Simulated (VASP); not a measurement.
Computed with LDA (Ceperley-Alder, Perdew-Zunger), VASP's LDA PAW potentials (set 64) (plane waves; VASP).

Input for VASP

INCAR:
```
# general
SYSTEM =Cs
PREC   =Accurate
ENCUT  =500
LREAL  =F
LASPH  =T   # aspherical one-centre terms

# electronic loop
EDIFF  =1E-6   # SCF stop (eV)
NELM   =100   # most electronic steps
ALGO   =Normal
LMAXMIX=4   # l cut-off of mixed one-centre charges

# smearing
ISMEAR =1
SIGMA  =0.1

# ions
IBRION =2   # conjugate gradients
NSW    =40
ISIF   =3   # ions, shape and volume
EDIFFG =-0.02   # ionic stop
PSTRESS=100   # kbar

# output
LWAVE  =F
LCHARG =F
```

POSCAR:
```
Cs
1
   -2.1487544121     2.1487544121     2.1487544121
    2.1487544121    -2.1487544121     2.1487544121
    2.1487544121     2.1487544121    -2.1487544121
Cs
1
Direct
  1.0000000000   0.0000000000   0.0000000000
```

### KPOINTS
```
Automatic mesh
0
Gamma
12 12 12
0 0 0
```

POTCAR, in this order: Cs_sv (LDA.64 set). Program: vasp_std.

The resulting files:

### OUTCAR
```
 ion  position               nearest neighbor table
   1  0.000  0.000  0.000-
  LATTYP: Found a body centered cubic cell.
 ALAT       =     4.2975088242
 Subroutine PRICEL returns:
 Original cell was already a primitive cell.
 Subroutine GETGRP returns: Found 48 space group operations
The static configuration has the point symmetry O_h .
The dynamic configuration has the point symmetry O_h .
 Subroutine INISYM returns: Found 48 space group operations
 Subroutine IBZKPT returns following result:
 Found     72 irreducible k-points:

 Following reciprocal coordinates:
            Coordinates               Weight
  0.000000  0.000000  0.000000      1.000000
  0.083333  0.000000  0.000000     12.000000
  0.166667  0.000000  0.000000     12.000000
  0.250000  0.000000  0.000000     12.000000
  0.333333  0.000000  0.000000     12.000000
  0.416667  0.000000  0.000000     12.000000
  0.500000  0.000000  0.000000      6.000000
  0.083333  0.083333  0.000000     24.000000
  0.166667  0.083333  0.000000     48.000000
  0.250000  0.083333  0.000000     48.000000
...
```

**OSZICAR**
```
       N       E                     dE             d eps       ncg     rms          rms(c)
DAV:   1     0.408894455861E+02    0.40889E+02   -0.38807E+03  1152   0.881E+02
DAV:   2     0.957255279227E+00   -0.39932E+02   -0.39513E+02  1544   0.134E+02
DAV:   3    -0.426553488968E+00   -0.13838E+01   -0.13764E+01  1448   0.298E+01
DAV:   4    -0.431355868448E+00   -0.48024E-02   -0.48004E-02  1832   0.191E+00
DAV:   5    -0.431358553822E+00   -0.26854E-05   -0.26848E-05  1472   0.308E-02    0.877E-01
DAV:   6    -0.387817562040E+00    0.43541E-01   -0.62623E-02  1296   0.145E+00    0.400E-01
DAV:   7    -0.375336199085E+00    0.12481E-01   -0.44345E-02  1312   0.123E+00    0.103E-01
DAV:   8    -0.375048409296E+00    0.28779E-03   -0.20129E-04  1688   0.146E-01    0.918E-03
DAV:   9    -0.375046861260E+00    0.15480E-05   -0.95024E-07  1560   0.868E-03    0.473E-03
DAV:  10    -0.375045960633E+00    0.90063E-06   -0.34276E-07  1192   0.638E-03
   1 F= 0.21018613E+01 E0= 0.21018955E+01  d E =0.210186E+01
       N       E                     dE             d eps       ncg     rms          rms(c)
DAV:   1    -0.193881454736E+01   -0.15638E+01   -0.41479E+01  1152   0.449E+01    0.581E+00
DAV:   2    -0.483309488092E+00    0.14555E+01   -0.21214E+00  1184   0.907E+00    0.263E+00
DAV:   3    -0.104949413788E+00    0.37836E+00   -0.14055E+00  1208   0.733E+00    0.597E-01
DAV:   4    -0.996616842244E-01    0.52877E-02   -0.73322E-03  1328   0.835E-01    0.297E-01
DAV:   5    -0.991689490590E-01    0.49274E-03   -0.84276E-04  1248   0.242E-01    0.699E-02
DAV:   6    -0.991672183641E-01    0.17307E-05   -0.12414E-05  1560   0.420E-02    0.124E-02
DAV:   7    -0.991672217178E-01   -0.33538E-08   -0.53279E-07   856   0.956E-03
   2 F= 0.19649808E+01 E0= 0.19649337E+01  d E =-.136881E+00
       N       E                     dE             d eps       ncg     rms          rms(c)
DAV:   1    -0.861787223238E-01    0.12988E-01   -0.91147E-01  1152   0.632E+00    0.864E-01
DAV:   2    -0.535363192486E-01    0.32642E-01   -0.47423E-02  1160   0.142E+00    0.389E-01
DAV:   3    -0.449214573885E-01    0.86149E-02   -0.32142E-02  1216   0.112E+00    0.748E-02
DAV:   4    -0.448300854553E-01    0.91372E-04   -0.10281E-04  1328   0.100E-01    0.489E-02
DAV:   5    -0.447965480769E-01    0.33537E-04   -0.30597E-05  1184   0.468E-02    0.118E-02
DAV:   6    -0.447966780891E-01   -0.13001E-06   -0.75692E-07   872   0.781E-03
   3 F= 0.19624017E+01 E0= 0.19623190E+01  d E =-.139460E+00
```

### OUTCAR
```
------------------------ aborting loop because EDIFF is reached ----------------------------------------
  FORCE on cell =-STRESS in cart. coord.  units (eV):
  Direction    XX          YY          ZZ          XY          YZ          ZX
  --------------------------------------------------------------------------------------
  Total        2.0162680      2.0162680      2.0162680      0.0000000      0.0000000     -0.0000000
  in kB      100.4518546    100.4518546    100.4518546      0.0000000      0.0000000     -0.0000000
  external PRESSURE =       0.4518546 kB  Pullay stress =     100.0000000 kB
  volume of cell :       32.16
      direct lattice vectors                 reciprocal lattice vectors
    -2.003304486  2.003304486  2.003304486     0.000000000  0.249587621  0.249587621
     2.003304486 -2.003304486  2.003304486     0.249587621  0.000000000  0.249587621
     2.003304486  2.003304486 -2.003304486     0.249587621  0.249587621  0.000000000
 POSITION                                       TOTAL-FORCE (eV/Angst)
 -----------------------------------------------------------------------------------
      0.00000      0.00000      0.00000        -0.000000     -0.000000      0.000000
 -----------------------------------------------------------------------------------
    total drift:                                0.000000      0.000000      0.000000
  FREE ENERGIE OF THE ION-ELECTRON SYSTEM (eV)
  ---------------------------------------------------
  free  energy   TOTEN  =        -0.0447966781 eV

  energy  without entropy=       -0.0450446603  energy(sigma->0) =       -0.04487934
  enthalpy is  TOTEN    =         1.9624017086 eV   P V=        2.0071983867

 reached required accuracy - stopping structural energy minimisation
```
(Selected blocks of OUTCAR.)

CONTCAR:
```
Cs
   1.00000000000000
    -2.0033044855051556    2.0033044855051556    2.0033044855051556
     2.0033044855051556   -2.0033044855051556    2.0033044855051556
     2.0033044855051556    2.0033044855051556   -2.0033044855051556
  Cs
     1
Direct
     0.0000000000000000    0.0000000000000000    0.0000000000000000
```

Energy and stress use the plane-wave basis of the starting cell.

The compound is Cs in the bcc structure. This run relaxes it under an external pressure of 10 GPa, where bcc is hypothetical: real caesium leaves it for other structures at lower pressure. Symmetry was kept, so distortions that lower it aren't found.
